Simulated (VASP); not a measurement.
The cell holds one PbO (litharge) monolayer, with vacuum along c. Ionisation potential and electron affinity count from the cell's own band edges, surface states included.

Input:

```yaml
crystal:
  lattice:
    - [3.98326, 0.00000, 0.00000]
    - [0.00000, 3.98326, 0.00000]
    - [0.00000, 0.00000, 18.46365]
  atoms:
    - { symbol: Pb, position: [0.50000, 0.00000, 0.43530] }
    - { symbol: Pb, position: [0.00000, 0.50000, 0.56470] }
    - { symbol: O, position: [0.50000, 0.50000, 0.50000] }
    - { symbol: O, position: [0.00000, 0.00000, 0.50000] }
```

The numbers are results of PBEsol GGA, VASP's PBE PAW potentials (set 64) (plane waves; VASP), not measurements. Settings: 500 eV cut-off, 12×12×1 Γ-centred mesh, Gaussian smearing of 0.050 eV, potentials Pb_d O.

Unless said otherwise, spin-orbit coupling is left out, though it shifts the bands of the heavy elements here.

```json
{
 "energy_to_cut_it_from_the_bulk_per_area": "9.7 meV/Å²",
 "ionisation_potential": "4.67 eV",
 "electron_affinity": "2.08 eV",
 "band gap (on the k-mesh)": "2.59 eV"
}
```

The cell is a sheet with vacuum, built from PbO (litharge).
